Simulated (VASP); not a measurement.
VASP ran on this input.

File POSCAR:
```
NiTe
1
    3.9903400000     0.0000000000     0.0000000000
   -1.9951700000     3.4557360000     0.0000000000
    0.0000000000     0.0000000000     5.2935600000
Ni Te
2 2
Direct
  0.0000000000   0.0000000000   0.0000000000
  0.0000000000   0.0000000000   0.5000000000
  0.3333330000   0.6666670000   0.2500000000
  0.6666670000   0.3333330000   0.7500000000
```

File KPOINTS:
```
Automatic mesh
0
Monkhorst-Pack
7 6 2
0 0 0
```

INCAR:
```
SYSTEM = NiTe
PREC = Accurate
ENCUT = 400
EDIFF = 1E-6
NELM = 100
ALGO = Normal
LREAL = .FALSE.
LASPH = .TRUE.
ISMEAR = 1
SIGMA = 0.1
GGA = PE
LMAXMIX = 4
LWAVE = .FALSE.
LCHARG = .FALSE.
ISIF = 2
```

POTCAR, in this order: Ni Te (PBE.64 set). Program: vasp_std.

The resulting files:

**standard output**
```
 POSCAR found type information on POSCAR NiTe
 POSCAR found :  2 types and       4 ions
 Reading from existing POTCAR
 Reading from existing POTCAR
 LDA part: xc-table for (Slater+PW92), standard interpolation

 -----------------------------------------------------------------------------
|                                                                             |
|           W    W    AA    RRRRR   N    N  II  N    N   GGGG   !!!           |
|           W    W   A  A   R    R  NN   N  II  NN   N  G    G  !!!           |
|           W    W  A    A  R    R  N N  N  II  N N  N  G       !!!           |
|           W WW W  AAAAAA  RRRRR   N  N N  II  N  N N  G  GGG   !            |
|           WW  WW  A    A  R   R   N   NN  II  N   NN  G    G                |
|           W    W  A    A  R    R  N    N  II  N    N   GGGG   !!!           |
|                                                                             |
|     Your reciprocal lattice and k-lattice belong to different lattice       |
|     classes:                                                                |
|                                                                             |
|        The reciprocal lattice is hexagonal,                                 |
|        whereas your k-lattice is simple monoclinic.                         |
|                                                                             |
|     Results are often still useful ...                                      |
|                                                                             |
 -----------------------------------------------------------------------------

 POSCAR, INCAR and KPOINTS ok, starting setup
 WAVECAR not read
 entering main loop
       N       E                     dE             d eps       ncg     rms          rms(c)
DAV:   1     0.176424316062E+03    0.17642E+03   -0.11542E+04   840   0.135E+03
DAV:   2    -0.742245158189E+01   -0.18385E+03   -0.17579E+03   852   0.307E+02
DAV:   3    -0.184834307258E+02   -0.11061E+02   -0.10596E+02   976   0.890E+01
DAV:   4    -0.188596772170E+02   -0.37625E+00   -0.37425E+00   984   0.159E+01
DAV:   5    -0.188728184483E+02   -0.13141E-01   -0.13138E-01  1044   0.306E+00    0.162E+01
DAV:   6    -0.205417384795E+02   -0.16689E+01   -0.20067E+01   896   0.824E+01    0.167E+01
DAV:   7    -0.179296440283E+02    0.26121E+01   -0.84714E+00   928   0.663E+01    0.536E+00
DAV:   8    -0.179966422415E+02   -0.66998E-01   -0.11333E+00   960   0.710E+00    0.297E+00
DAV:   9    -0.179461747675E+02    0.50467E-01   -0.14813E-01   992   0.685E+00    0.153E+00
DAV:  10    -0.179474561238E+02   -0.12814E-02   -0.61677E-03   888   0.812E-01    0.129E+00
DAV:  11    -0.179455389034E+02    0.19172E-02   -0.14167E-03  1248   0.436E-01    0.558E-01
DAV:  12    -0.179445231037E+02    0.10158E-02   -0.21287E-03  1276   0.676E-01    0.877E-02
DAV:  13    -0.179445030697E+02    0.20034E-04   -0.27109E-04  1292   0.138E-01    0.115E-01
DAV:  14    -0.179444989670E+02    0.41027E-05   -0.11508E-05  1280   0.455E-02    0.527E-02
DAV:  15    -0.179445140132E+02   -0.15046E-04   -0.53980E-05  1216   0.127E-01    0.979E-02
DAV:  16    -0.179445055292E+02    0.84840E-05   -0.99218E-06  1188   0.479E-02    0.294E-02
DAV:  17    -0.179445017929E+02    0.37362E-05   -0.24815E-06   508   0.258E-02    0.657E-03
DAV:  18    -0.179445007823E+02    0.10106E-05   -0.29552E-06   784   0.124E-02    0.230E-03
DAV:  19    -0.179445006144E+02    0.16795E-06   -0.30149E-07   444   0.572E-03
   1 F= -.17944501E+02 E0= -.17942538E+02  d E =-.588779E-02
```

File OUTCAR:
```
------------------------ aborting loop because EDIFF is reached ----------------------------------------
  FORCE on cell =-STRESS in cart. coord.  units (eV):
  Direction    XX          YY          ZZ          XY          YZ          ZX
  --------------------------------------------------------------------------------------
  Total        0.8764337      0.8764338      0.4837288      0.0000000      0.0000000      0.0000000
  in kB       19.2367337     19.2367358     10.6173027      0.0000000      0.0000000      0.0000000
  external PRESSURE =      16.3635908 kB  Pullay stress =       0.0000000 kB
  volume of cell :       73.00
      direct lattice vectors                 reciprocal lattice vectors
     3.990340000  0.000000000  0.000000000     0.250605212  0.144686978  0.000000000
    -1.995170000  3.455736000  0.000000000     0.000000000  0.289373957  0.000000000
     0.000000000  0.000000000  5.293560000     0.000000000  0.000000000  0.188908787
  FREE ENERGIE OF THE ION-ELECTRON SYSTEM (eV)
  ---------------------------------------------------
  free  energy   TOTEN  =       -17.9445006144 eV

  energy  without entropy=      -17.9386128243  energy(sigma->0) =      -17.94253802
```
(Selected blocks of OUTCAR.)

Problem. Read input and log: which fault does this run have?
(A) POTIM is too large for the ionic optimiser
(B) the mesh has unequal divisions along equivalent axes and breaks the lattice's symmetry
(C) SIGMA is far too large
(D) EDIFFG is positive, so the stop tests the energy change and not the forces

Solution. B, the mesh has unequal divisions along equivalent axes and breaks the lattice's symmetry. The run ends without an error. Against the sound run, the energy per atom (σ→0) rises by 0.007 eV/atom; the pressure goes up by 0.10 GPa.

To mend it, correct KPOINTS.
**KPOINTS**
```
Automatic mesh
0
Gamma
7 7 5
0 0 0
```
The mended run (PBE GGA, plane waves, VASP's PBE PAW potentials (set 64)) converges, and its OSZICAR ends with
```
   1 F= -.17971964E+02 E0= -.17970684E+02  d E =-.384049E-02
```

The structure comes from a computed database's NiTe entry (P6_3/mmc); how it stands against other phases isn't given here. The cell was not relaxed at this level. The run is not spin-polarised, so no magnetic state was tried.
